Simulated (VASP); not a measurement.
# SrAgCl3 (Cc) in VASP: single point with PBEsol

Aim: the single point of SrAgCl3 with PBEsol.

Program: VASP 6.6.1. These are calculated values, not measurements. Logs are shortened: lines on timing, memory, paths and dates and some standing lists are left out, and cuts for length are marked.

## Step 1: The cell of the first run

It takes space group Cc (No. 9, monoclinic). The conventional cell has a = 11.980 Å, b = 7.203 Å, c = 7.429 Å, α = 90.00°, β = 120.79°, γ = 90.00°. Ag (site symmetry 1) has 3 Cl at 2.44 to 2.60 Å within 3.2 Å. Within 3.8 Å of Sr (site symmetry 1) lie 6 Cl at 2.85 to 2.91 Å. Within 3.4 Å of Cl (site symmetry 1) lie 2 Ag at 2.60 to 3.39 Å and 2 Sr at 2.85 to 2.86 Å. Cl (site symmetry 1) has 1 Ag at 2.44 Å and 2 Sr at 2.86 to 2.88 Å within 3.2 Å. Within 3.2 Å of Cl (site symmetry 1) lie 1 Ag at 2.45 Å and 2 Sr at 2.88 to 2.91 Å.

## Step 2: Single point, PBEsol

File INCAR:

```
SYSTEM = SrAgCl3
PREC     = Accurate       ! precision mode
ENCUT    = 520            ! plane-wave cutoff, eV
EDIFF    = 1E-6           ! SCF threshold, eV
ISMEAR   = 0              ! smearing method
SIGMA    = 0.01           ! smearing width, eV
LREAL    = .False.        ! projectors in reciprocal space
LASPH    = .True.         ! aspherical terms in the spheres
NELM     = 100            ! most SCF steps
ALGO     = Normal         ! electronic algorithm
ISIF     = 2              ! what is computed and relaxed
LWAVE    = .False.        ! write WAVECAR
LCHARG   = .False.        ! write CHGCAR
GGA      = PS             ! functional
NBANDS   = 53             ! bands
```

File KPOINTS:

```
regular mesh
0
Gamma
  4 4 4
  0 0 0
```

File POSCAR:

```
SrAgCl3
1.0
    5.9898150343     -3.6014896962      0.0000000000
    5.9898150343      3.6014896962      0.0000000000
   -3.8026194594      0.0000000000      6.3823411915
Ag Sr Cl
2 2 6
Direct
    0.2606156220      0.7946582305      0.2685876524
    0.7946582305      0.2606156220      0.7685876524
    0.0117039644      0.5033675839      0.5074685240
    0.5033675839      0.0117039644      0.0074685240
    0.4251620406      0.2016742248      0.6998596922
    0.6140610459      0.6760007539      0.1957440110
    0.6760007539      0.6140610459      0.6957440110
    0.2016742248      0.4251620406      0.1998596922
    0.9044164816      0.0899331126      0.3283401201
    0.0899331126      0.9044164816      0.8283401201
```

Potentials or basis: VASP PAW PBE potentials, release 64 (Ag, Sr_sv, Cl).

Command:

```bash
cat potpaw_PBE.64/Ag/POTCAR potpaw_PBE.64/Sr_sv/POTCAR potpaw_PBE.64/Cl/POTCAR > POTCAR
mpirun -np 1 vasp_std > vasp.out
```

OUTCAR:

```text
SYSTEM = SrAgCl3
   PREC = Accurate
   ENCUT = 520
   EDIFF = 1E-6
   ISMEAR = 0
   LREAL = .False.
   LASPH = .True.
   NELM = 100
   ISIF = 2
   GGA = PS

 ion  position               nearest neighbor table
   1  0.261  0.795  0.269-   6 2.44   9 2.45   8 2.60   4 4.10   3 4.20
   2  0.795  0.261  0.769-   7 2.44  10 2.45   5 2.60   3 4.10   4 4.20
   3  0.012  0.503  0.507-   5 2.85   8 2.86   6 2.86  10 2.88   7 2.88   9 2.91   2 4.10   1 4.20

   4  0.503  0.012  0.007-   8 2.85   5 2.86   7 2.86   9 2.88   6 2.88  10 2.91   1 4.10   2 4.20

   5  0.425  0.202  0.700-   2 2.60   3 2.85   4 2.86
   6  0.614  0.676  0.196-   1 2.44   3 2.86   4 2.88
   7  0.676  0.614  0.696-   2 2.44   4 2.86   3 2.88
   8  0.202  0.425  0.200-   1 2.60   4 2.85   3 2.86
   9  0.904  0.090  0.328-   1 2.45   4 2.88   3 2.91
  10  0.090  0.904  0.828-   2 2.45   3 2.88   4 2.91

  LATTYP: Found a base centered monoclinic cell.
 ALAT       =    11.9796300686
 B/A-ratio  =     0.6012689333
 C/A-ratio  =     0.6201593416
 COS(beta)  =    -0.5118422939

  Lattice vectors:

 A1 = (   5.9898150343,  -3.6014896962,   0.0000000000)
 A2 = (   5.9898150343,   3.6014896962,   0.0000000000)
 A3 = (  -3.8026194594,   0.0000000000,   6.3823411915)

Analysis of symmetry for initial positions (statically):
=====================================================================
 Subroutine PRICEL returns:
 Original cell was already a primitive cell.

 Routine SETGRP: Setting up the symmetry group for a
 base centered monoclinic supercell.

 Subroutine GETGRP returns: Found  2 space group operations
 (whereof  1 operations were pure point group operations)
 out of a pool of  4 trial point group operations.

The static configuration has the point symmetry C_1 .
 The point group associated with its full space group is C_1h.

Analysis of symmetry for dynamics (positions and initial velocities):
=====================================================================
 Subroutine PRICEL returns:
 Original cell was already a primitive cell.

 Routine SETGRP: Setting up the symmetry group for a
 base centered monoclinic supercell.

 Subroutine GETGRP returns: Found  2 space group operations
 (whereof  1 operations were pure point group operations)
 out of a pool of  4 trial point group operations.

The dynamic configuration has the point symmetry C_1 .
 The point group associated with its full space group is C_1h.

 Subroutine INISYM returns: Found  2 space group operations
 (whereof  1 operations are pure point group operations),
 and found     1 'primitive' translations

----------------------------------------------------------------------------------------

                                     Primitive cell

  volume of cell :     275.3630

  direct lattice vectors                    reciprocal lattice vectors
     5.989815034 -3.601489696  0.000000000     0.083475032 -0.138831440  0.049734693
     5.989815034  3.601489696  0.000000000     0.083475032  0.138831440  0.049734693
    -3.802619459  0.000000000  6.382341192     0.000000000  0.000000000  0.156682316

  length of vectors
     6.989178219  6.989178219  7.429279497     0.169457338  0.169457338  0.156682316

  position of ions in fractional coordinates (direct lattice)
     0.260615622  0.794658230  0.268587652
     0.794658230  0.260615622  0.768587652
     0.011703964  0.503367584  0.507468524
     0.503367584  0.011703964  0.007468524
     0.425162041  0.201674225  0.699859692
     0.614061046  0.676000754  0.195744011
     0.676000754  0.614061046  0.695744011
     0.201674225  0.425162041  0.199859692
     0.904416482  0.089933113  0.328340120
     0.089933113  0.904416482  0.828340120

  ion indices of the primitive-cell ions
   primitive index   ion index
                 1           1
                 2           2
                 3           3
                 4           4
                 5           5
                 6           6
                 7           7
                 8           8
                 9           9
                10          10

----------------------------------------------------------------------------------------

 KPOINTS: regular mesh

Automatic generation of k-mesh.
 Grid dimensions read from file:
 generate k-points for:    4    4    4

 Generating k-lattice:

  Cartesian coordinates                     Fractional coordinates (reciprocal lattice)
     0.020868758 -0.034707860  0.012433673     0.250000000  0.000000000  0.000000000
     0.020868758  0.034707860  0.012433673     0.000000000  0.250000000  0.000000000
     0.000000000  0.000000000  0.039170579     0.000000000  0.000000000  0.250000000

  Length of vectors
     0.042364334  0.042364334  0.039170579

  Shift w.r.t. Gamma in fractional coordinates (k-lattice)
     0.000000000  0.000000000  0.000000000

 Subroutine IBZKPT returns following result:
 ===========================================

 Found     24 irreducible k-points:

 Following reciprocal coordinates:
            Coordinates               Weight
  0.000000  0.000000  0.000000      1.000000
  0.250000  0.000000  0.000000      4.000000
  0.500000  0.000000  0.000000      2.000000
  0.250000  0.250000  0.000000      2.000000
  0.500000  0.250000  0.000000      4.000000
 -0.250000  0.250000  0.000000      2.000000
[... 16 lines left out ...]
 -0.250000  0.250000  0.500000      2.000000
  0.500000  0.500000  0.500000      1.000000
   k-points           NKPTS =     24   k-points in BZ     NKDIM =     24   number of bands    NBANDS=     53
   number of dos      NEDOS =    301   number of ions     NIONS =     10
   total plane-waves  NPLWV = 163296
   dimension x,y,z NGX =    54 NGY =   54 NGZ =   56
   dimension x,y,z NGXF=   108 NGYF=  108 NGZF=  112
   ions per type =               2   2   6
   NGX,Y,Z   is equivalent  to a cutoff of  12.84, 12.84, 12.53 a.u.
   NGXF,Y,Z  is equivalent  to a cutoff of  25.69, 25.69, 25.06 a.u.
 SYSTEM =  SrAgCl3
   PREC   = accura    normal or accurate (medium, high low for compatibility)
   ISTART =      0    job   : 0-new  1-cont  2-samecut
   ICHARG =      2    charge: 1-file 2-atom 10-const
   ISPIN  =      1    spin polarized calculation?
   LNONCOLLINEAR =      F non collinear calculations
   LSORBIT =      F    spin-orbit coupling
   LASPH  =      T    aspherical Exc in radial PAW
   ENCUT  =  520.0 eV  38.22 Ry    6.18 a.u.  13.00 13.00 13.81*2*pi/ulx,y,z
   NELM   =    100;   NELMIN=  2; NELMDL= -5     # of ELM steps
   EDIFF  = 0.1E-05   stopping-criterion for ELM
   LREAL  =      F    real-space projection
   EDIFFG = 0.1E-04   stopping-criterion for IOM
   NSW    =      0    number of steps for IOM
   IBRION =     -1    ionic relax: 0-MD 1-quasi-New 2-CG
   NFREE  =      0    steps in history (QN), initial steepest desc. (CG)
   ISIF   =      2    stress and relaxation
   ISYM   =      2    0-nonsym 1-usesym 2-fastsym
   POTIM  = 0.5000    time-step for ionic-motion
   TEBEG  =    0.0;   TEEND  =   0.0 temperature during run
   PSTRESS=    0.0 pullay stress
   NELECT =      84.0000    total number of electrons
   NUPDOWN=      -1.0000    fix difference up-down
   EMIN   =  10.00;   EMAX   =-10.00  energy-range for DOS
   EFERMI =   0.00;   METHOD = LEGACY
   ISMEAR =     0;   SIGMA  =   0.01  broadening in eV -4-tet -1-fermi 0-gaus
   EFERMI_NEDOS =   21; number of points for ismear=-14 and -15
   IALGO  =     38    algorithm
   IMIX   =      4    mixing-type and parameters
     AMIX     =   0.40;   BMIX     =  1.00
     AMIX_MAG =   1.60;   BMIX_MAG =  1.00
  volume/ion in A,a.u.               =      27.54       185.82
  Fermi-wavevector in a.u.,A,eV,Ry     =   1.102045  2.082563 16.524324  1.214504
  Thomas-Fermi vector in A             =   2.238482
   LORBIT       =      0    0 simple, 1 ext, 2 COOP (PROOUT), +10 PAW based schemes
   GGA     = PS    functional components
   LHFCALC =     F    Hartree Fock is set to
   AEXX    =    0.0000 exact exchange contribution
   IVDW    =     0    specifies the selected vdW correction
   LEPSILON=     F    determine dielectric tensor
   LRPA    =     F    only Hartree local field effects (RPA)
 non-spin polarized calculation
 Gauss-broadening in eV      SIGMA  =   0.01
  energy-cutoff  :      520.00
  volume of cell :      275.36
 maximum number of plane-waves:      7462
 NGX is ok and might be reduce to    54
   NGX = 25   NGY = 25   NGZ = 27

 number of electron      83.9999994 magnetization

 Free energy of the ion-electron system (eV)
  ---------------------------------------------------
  ext. energy  EPLUGINS =         0.00000000
  ---------------------------------------------------
  free energy    TOTEN  =       -38.23932456 eV

  energy without entropy =      -38.23932456  energy(sigma->0) =      -38.23932456

 E-fermi :   1.1524     XC(G=0):  -8.6758

 val. band max:        1.1012876221   @ k =   0.5000   0.5000   0.0000
 cond. band min:       4.0343410923   @ k =   0.0000   0.0000   0.0000
 fundamental gap:      2.9330534702
 Fermi energy:         1.1523727060

 k-point     1 :       0.0000    0.0000    0.0000
  band No.  band energies     occupation
      1     -32.4960      2.00000
      2     -32.4937      2.00000
      3     -14.8444      2.00000
      4     -14.8416      2.00000
      5     -14.8343      2.00000
      6     -14.6116      2.00000
[... 45 lines left out ...]
     52       7.8326      0.00000
     53       7.9233      0.00000

 k-point     2 :       0.2500    0.0000    0.0000
  band No.  band energies     occupation
      1     -32.4956      2.00000
      2     -32.4940      2.00000
      3     -14.8417      2.00000
      4     -14.8141      2.00000
      5     -14.7816      2.00000
      6     -14.6785      2.00000
[... 45 lines left out ...]
     52       7.6021      0.00000
     53       7.8766      0.00000
[... 1174 lines left out ...]
     52       7.3219      0.00000
     53       8.0963      0.00000

 k-point    24 :       0.5000    0.5000    0.5000
  band No.  band energies     occupation
      1     -32.4948      2.00000
      2     -32.4948      2.00000
      3     -14.7497      2.00000
      4     -14.7497      2.00000
      5     -14.7335      2.00000
      6     -14.7335      2.00000
[... 45 lines left out ...]
     52       7.1564      0.00000
     53       7.8293      0.00000

------------------------ aborting loop because EDIFF is reached ----------------------------------------

  FORCE on cell =-STRESS in cart. coord.  units (eV):
  Direction    XX          YY          ZZ          XY          YZ          ZX
  --------------------------------------------------------------------------------------
  -------------------------------------------------------------------------------------
  Total        0.0683887      0.0649767      0.1071485      0.0000000      0.0000000      0.0005817
  in kB        0.3979142      0.3780616      0.6234350      0.0000000      0.0000000      0.0033844
  external PRESSURE =       0.4664703 kB  Pullay stress =       0.0000000 kB

 VOLUME and BASIS-vectors are now :
 -----------------------------------------------------------------------------
  energy-cutoff  :      520.00
  volume of cell :      275.36
      direct lattice vectors                 reciprocal lattice vectors
     5.989815034 -3.601489696  0.000000000     0.083475032 -0.138831440  0.049734693
     5.989815034  3.601489696  0.000000000     0.083475032  0.138831440  0.049734693
    -3.802619459  0.000000000  6.382341192     0.000000000  0.000000000  0.156682316

 POSITION                                       TOTAL-FORCE (eV/Angst)
 -----------------------------------------------------------------------------------
      5.29956      1.92335      1.71422         0.002093      0.001202     -0.000600
      3.39825     -1.92335      4.90539         0.002093     -0.001202     -0.000600
      1.15547      1.77072      3.23884         0.006193     -0.002319      0.004093
      3.05678     -1.77072      0.04767         0.006193      0.002319      0.004093
      1.09333     -0.80489      4.46674         0.013592     -0.012040     -0.003796
      6.98289      0.22308      1.24931        -0.020170      0.008893     -0.004594
      5.08158     -0.22308      4.44048        -0.020170     -0.008893     -0.004594
      2.99464      0.80489      1.27557         0.013592      0.012040     -0.003796
      4.70742     -2.93335      2.09558        -0.001708     -0.020055      0.004897
      2.80611      2.93335      5.28675        -0.001708      0.020055      0.004897
 -----------------------------------------------------------------------------------
    total drift:                               -0.000561     -0.000000     -0.000205

  FREE ENERGIE OF THE ION-ELECTRON SYSTEM (eV)
  ---------------------------------------------------
  free  energy   TOTEN  =       -38.2393245631 eV

  energy  without entropy=      -38.2393245631  energy(sigma->0) =      -38.23932456
```

It took 7.5 min on 1 thread of Intel Xeon Platinum 8259CL at 2.50GHz (Skylake/Cascade Lake), shared host; peak memory 0.58 GiB.

What came out:

| Property | Result |
| --- | --- |
| Free energy | -38.2393 eV |
| Pressure | 0.0 GPa |
| Largest force | 0.023 eV/Å |
| Band gap on the k mesh | 2.93 eV, indirect (least direct gap 3.13 eV) |

Forces on the atoms (eV/Å):
```
Ag   0.002  0.001 -0.001
Ag   0.002 -0.001 -0.001
Sr   0.006 -0.002  0.004
Sr   0.006  0.002  0.004
Cl   0.014 -0.012 -0.004
Cl  -0.020  0.009 -0.005
Cl  -0.020 -0.009 -0.005
Cl   0.014  0.012 -0.004
Cl  -0.002 -0.020  0.005
Cl  -0.002  0.020  0.005
```

Caveat: the PAW data sets were made with another functional, which shifts forces and pressure a little. PBEsol gaps usually lie below the measured ones, often by a third to a half.
